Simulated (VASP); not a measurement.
Level of theory: SCAN meta-GGA, VASP's PBE PAW potentials (set 64) (plane waves; VASP).

A VASP calculation is set up with these files.

**INCAR**
```
SYSTEM = YN
PREC = Accurate; ENCUT = 520; LREAL = .FALSE.
LASPH = .TRUE.
EDIFF = 1E-7; NELM = 100; ALGO = Normal
LMAXMIX = 4; LMIXTAU = .TRUE.
ISMEAR = 0; SIGMA = 0.05
METAGGA = SCAN
ISIF = 2
LWAVE = .FALSE.; LCHARG = .FALSE.
```

File KPOINTS:
```
Automatic mesh
0
Gamma
9 9 9
0 0 0
```

File POSCAR:
```
YN
4.9394390
  0.0000000000   0.5000000023   0.5000000023
  0.5000000023   0.0000000000   0.5000000023
  0.5000000023   0.5000000023   0.0000000000
Y N
1 1
Cartesian
  0.0000000000   0.0000000000   0.0000000000
  0.5000000023   0.5000000023   0.5000000023
```

POTCAR, in this order: Y_sv N (PBE.64 set). Program: vasp_std.

The run wrote:

File OSZICAR:
```
       N       E                     dE             d eps       ncg     rms          rms(c)
DAV:   1     0.320873041243E+02    0.32087E+02   -0.89544E+03   848   0.136E+03
DAV:   2    -0.458476316364E+02   -0.77935E+02   -0.71181E+02  1048   0.264E+02
DAV:   3    -0.494186067605E+02   -0.35710E+01   -0.35327E+01  1120   0.509E+01
DAV:   4    -0.495398912550E+02   -0.12128E+00   -0.12117E+00  1116   0.875E+00
DAV:   5    -0.495422559470E+02   -0.23647E-02   -0.23644E-02  1092   0.998E-01    0.313E+01
DAV:   6    -0.402413295859E+02    0.93009E+01   -0.16713E+01  1056   0.344E+01    0.315E+01
DAV:   7    -0.410882984130E+02   -0.84697E+00   -0.17088E+00   996   0.117E+01    0.206E+01
DAV:   8    -0.413455987027E+02   -0.25730E+00   -0.11240E+00  1104   0.107E+01    0.245E+00
DAV:   9    -0.408155033572E+02    0.53010E+00   -0.10469E+00  1104   0.984E+00    0.227E+00
DAV:  10    -0.411762576724E+02   -0.36075E+00   -0.17060E-01   972   0.482E+00    0.478E-01
DAV:  11    -0.411747681055E+02    0.14896E-02   -0.70056E-03  1128   0.755E-01    0.321E-01
DAV:  12    -0.411531289627E+02    0.21639E-01   -0.14106E-02  1020   0.136E+00    0.565E-01
DAV:  13    -0.411642537449E+02   -0.11125E-01   -0.12602E-02   968   0.118E+00    0.132E-01
DAV:  14    -0.411728315397E+02   -0.85778E-02   -0.13045E-02   944   0.126E+00    0.260E-01
DAV:  15    -0.411730287563E+02   -0.19722E-03   -0.34175E-04  1164   0.193E-01    0.146E-01
DAV:  16    -0.411735140054E+02   -0.48525E-03   -0.19554E-04   880   0.160E-01    0.910E-02
DAV:  17    -0.411734456762E+02    0.68329E-04   -0.10270E-04   848   0.155E-01    0.339E-02
DAV:  18    -0.411736344444E+02   -0.18877E-03   -0.16525E-04   848   0.206E-01    0.310E-02
DAV:  19    -0.411736863758E+02   -0.51931E-04   -0.28401E-05   864   0.869E-02    0.130E-02
DAV:  20    -0.411736774122E+02    0.89635E-05   -0.90950E-06   896   0.508E-02    0.467E-03
DAV:  21    -0.411736924900E+02   -0.15078E-04   -0.19375E-06   940   0.224E-02    0.269E-03
DAV:  22    -0.411736892236E+02    0.32664E-05   -0.42827E-07   920   0.817E-03    0.288E-03
DAV:  23    -0.411736900421E+02   -0.81849E-06   -0.77929E-08   596   0.334E-03    0.770E-04
DAV:  24    -0.411736900054E+02    0.36755E-07   -0.17674E-08   436   0.145E-03
   1 F= -.41173690E+02 E0= -.41173690E+02  d E =-.227944E-22
```

### OUTCAR
```
------------------------ aborting loop because EDIFF is reached ----------------------------------------
  FORCE on cell =-STRESS in cart. coord.  units (eV):
  Direction    XX          YY          ZZ          XY          YZ          ZX
  --------------------------------------------------------------------------------------
  Total       -0.9072959     -0.9072959     -0.9072959     -0.0000000      0.0000000     -0.0000000
  in kB      -48.2488112    -48.2488112    -48.2488112     -0.0000000      0.0000000     -0.0000000
  external PRESSURE =     -48.2488112 kB  Pullay stress =       0.0000000 kB
  volume of cell :       30.13
      direct lattice vectors                 reciprocal lattice vectors
     0.000000000  2.469719511  2.469719511    -0.202452140  0.202452140  0.202452140
     2.469719511  0.000000000  2.469719511     0.202452140 -0.202452140  0.202452140
     2.469719511  2.469719511  0.000000000     0.202452140  0.202452140 -0.202452140
 POSITION                                       TOTAL-FORCE (eV/Angst)
 -----------------------------------------------------------------------------------
      0.00000      0.00000      0.00000        -0.000000     -0.000000     -0.000000
      2.46972      2.46972      2.46972         0.000000      0.000000      0.000000
 -----------------------------------------------------------------------------------
    total drift:                                0.000000      0.000000      0.000000
  FREE ENERGIE OF THE ION-ELECTRON SYSTEM (eV)
  ---------------------------------------------------
  free  energy   TOTEN  =       -41.1736900054 eV

  energy  without entropy=      -41.1736900054  energy(sigma->0) =      -41.17369001
```
(Selected blocks of OUTCAR.)

The compound is YN in the rock salt structure. This cell is one point of a volume scan, at 1.03 of the reference volume.
